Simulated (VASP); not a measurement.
Computed with LDA (Ceperley-Alder, Perdew-Zunger), VASP's LDA PAW potentials (set 64) (plane waves; VASP).

A VASP calculation is set up with these files.

### INCAR
```
SYSTEM = Ta2N
PREC = Accurate
ENCUT = 280
EDIFF = 1E-03
NELM = 100
ALGO = Normal
LREAL = .FALSE.
LASPH = .TRUE.
ISMEAR = -1
SIGMA = 0.2
LMAXMIX = 6
LWAVE = .FALSE.
LCHARG = .FALSE.
ISIF = 2
```

File KPOINTS:
```
Automatic
0
Gamma
8 8 1
```

File POSCAR:
```
Ta2N
3.112860
  1.0000000000   0.0000000000   0.0000000000
 -0.5000000000   0.8660254557   0.0000000000
  0.0000000000   0.0000000000   7.2278547702
Ta N
4 2
direct
  0.6688370000   0.3219760000   0.4174400000
  0.3322750000   0.6676850000   0.3122660000
  0.6601980000   0.3377110000   0.6338700000
  0.3346240000   0.6672870000   0.5258130000
 -0.0131600000  -0.0021670000   0.4733530000
  0.0172250000   0.0075080000   0.6883170000
```

POTCAR, in this order: Ta_pv N (LDA.64 set). Program: vasp_std.

The cell holds a wide vacuum, so values per volume refer to the whole cell. Unless said otherwise, spin-orbit coupling is left out, though it shifts the bands of the heavy elements here.

### Question
Predict the energy per atom (σ→0), largest force, band gap (on the k-mesh).

### Answer

energy per atom (σ→0): -11.734 eV/atom
band gap (on the k-mesh): none (metal, semimetal or under 0.01 eV)
largest force: 5.399 eV/Å

File OSZICAR:
```
...
DAV:  10    -0.710502074161E+02    0.64646E+00   -0.78477E+00  2664   0.144E+01    0.393E+00
DAV:  11    -0.708396245935E+02    0.21058E+00   -0.17155E+00  2968   0.449E+00    0.276E+00
DAV:  12    -0.708135320671E+02    0.26093E-01   -0.72373E-02  2808   0.137E+00    0.257E+00
DAV:  13    -0.707349943126E+02    0.78538E-01   -0.10136E-01  3016   0.119E+00    0.183E+00
DAV:  14    -0.706718147854E+02    0.63180E-01   -0.31566E-01  2960   0.248E+00    0.436E-01
DAV:  15    -0.706725268476E+02   -0.71206E-03   -0.40399E-02  2600   0.976E-01    0.277E-01
DAV:  16    -0.706719451673E+02    0.58168E-03   -0.72663E-03  2352   0.418E-01
   1 F= -.70671945E+02 E0= -.70406463E+02  d E =-.530964E+00
```

The cell is a slab of four Ta layers with vacuum, built from a database entry that may be metastable or hypothetical. One face ends in bare Ta, the other in N. The atoms are slightly displaced and not relaxed. The largest force is on the outermost N, which is pulled in towards the slab because the cut face hasn't relaxed. The cutoff of 280 eV is low for nitrogen, so the energy and forces aren't converged with the basis.
